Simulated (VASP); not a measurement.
OSZICAR of a VASP run on HfN (atoms displaced from the space group 225 structure):

### OSZICAR
```
       N       E                     dE             d eps       ncg     rms          rms(c)
DAV:   1     0.756394534413E+01    0.75639E+01   -0.47264E+03 40384   0.606E+02
DAV:   2    -0.228500461357E+02   -0.30414E+02   -0.28994E+02 45759   0.151E+02
DAV:   3    -0.236199837738E+02   -0.76994E+00   -0.76085E+00 47081   0.210E+01
DAV:   4    -0.236256561751E+02   -0.56724E-02   -0.56621E-02 43017   0.166E+00
DAV:   5    -0.236257589853E+02   -0.10281E-03   -0.10275E-03 48336   0.140E-01    0.563E+01
DAV:   6    -0.221524573709E+02    0.14733E+01   -0.52323E+00 41869   0.163E+01    0.407E+01
DAV:   7    -0.220333317321E+02    0.11913E+00   -0.32730E-01 44133   0.540E+00    0.134E+01
DAV:   8    -0.220278389897E+02    0.54927E-02   -0.15947E-02 44228   0.115E+00    0.122E+00
DAV:   9    -0.220261707907E+02    0.16682E-02   -0.44183E-03 40034   0.599E-01    0.599E-01
DAV:  10    -0.220261494146E+02    0.21376E-04   -0.35566E-04 44422   0.173E-01    0.103E-01
DAV:  11    -0.220261424360E+02    0.69786E-05   -0.27982E-05 43725   0.478E-02    0.316E-02
DAV:  12    -0.220261423241E+02    0.11190E-06   -0.15143E-06 25855   0.110E-02
   1 F= -.22026142E+02 E0= -.22026327E+02  d E =0.555072E-03
```

**Question.** Which electronic solver shows in the log?

**Answer.** It is blocked Davidson (ALGO = Normal, or the opening steps of other solvers). The INCAR had ALGO = Normal.

**Question.** Can the final energy be trusted as converged?

**Answer.** Only as far as the electronic loop goes: it met EDIFF = 1E-6 in 12 of the NELM = 100 steps allowed. The energy isn't converged in the basis, since a cutoff of 200 eV is too low for nitrogen (PBE GGA, plane waves, VASP's PBE PAW potentials (set 64)).

The structure comes from a computed database's HfN entry; how it stands against other phases isn't given here. The cell was not relaxed at this level, atoms are displaced from their ideal sites. The run is one of a series of settings (ENCUT = 200 here, 400 in the base run), some of them coarse on purpose. The electron count is odd and the run is not spin-polarised, which forces a metal.
